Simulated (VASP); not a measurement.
Input of a VASP 6.6.1 run:

Contents of INCAR:

```
SYSTEM = Sc2Si4S3
ALGO     = Fast           ! electronic algorithm
EDIFF    = 1E-6           ! SCF threshold, eV
ENCUT    = 520            ! plane-wave cutoff, eV
GGA      = PE             ! functional
ISIF     = 2              ! what is computed and relaxed
ISMEAR   = 0              ! smearing method
LASPH    = .TRUE.         ! aspherical terms in the spheres
LCHARG   = .FALSE.        ! write CHGCAR
LREAL    = .FALSE.        ! projectors in reciprocal space
LWAVE    = .FALSE.        ! write WAVECAR
NBANDS   = 38             ! bands
NELM     = 100            ! most SCF steps
PREC     = Accurate       ! precision mode
SIGMA    = 0.1            ! smearing width, eV
```

File KPOINTS:

```
k-points
0
G
  4 4 2
  0 0 0
```

File POSCAR:

```
Sc2Si4S3
1.0
   -3.9782360000     -0.0008050000      0.0001940000
    1.0194630000      3.5975290000      0.0002350000
    0.0005650000     -0.0009170000    -11.5763050000
S Sc Si
3 2 4
Direct
    0.9867150635      0.6417411122      0.8036597370
    0.7814569932      0.8672975621      0.6576428677
    0.2095144904      0.0718981296      0.9214254930
    0.3614177053      0.5152843144      0.5161647181
    0.3619971682      0.0370122042      0.2399891784
    0.8471377862      0.5385802059      0.3423814344
    0.8605854857      0.0313547885      0.0621478375
    0.8429407866      0.0511979330      0.4389109100
    0.8795628297      0.5428445375      0.1514917932
```

Potentials or basis: VASP PAW PBE potentials, release 64 (S, Sc_sv, Si).

Command:

```console
$ cat potpaw_PBE.64/S/POTCAR potpaw_PBE.64/Sc_sv/POTCAR potpaw_PBE.64/Si/POTCAR > POTCAR
$ mpirun -np 1 vasp_std > vasp.out
```

Task: What does it give for the band gap on the k mesh?

Result: None (metal or under the smearing width).

Task: Predict the pressure.

Result: 13.9 GPa.

Forces in eV/Å, atoms in the order of the input:
```
S    0.443  0.244 -0.263
S   -1.025  0.928  0.004
S   -0.620 -0.409  0.735
Sc   0.328 -0.313 -0.719
Sc  -0.046  0.366 -1.200
Si   0.117  1.036  0.445
Si   0.680  0.068  1.769
Si   0.155 -1.139 -0.648
Si  -0.031 -0.781 -0.122
```

Caveat: the k mesh is coarse (spacing up to 0.44 Å⁻¹), so the values aren't converged.

Cost: the PBE single point behind this (9 atoms in its input) needed 4.3 min of wall time on one MPI rank of Intel Xeon Platinum 8259CL (Skylake/Cascade Lake). The host was shared with other jobs, which can slow a run.
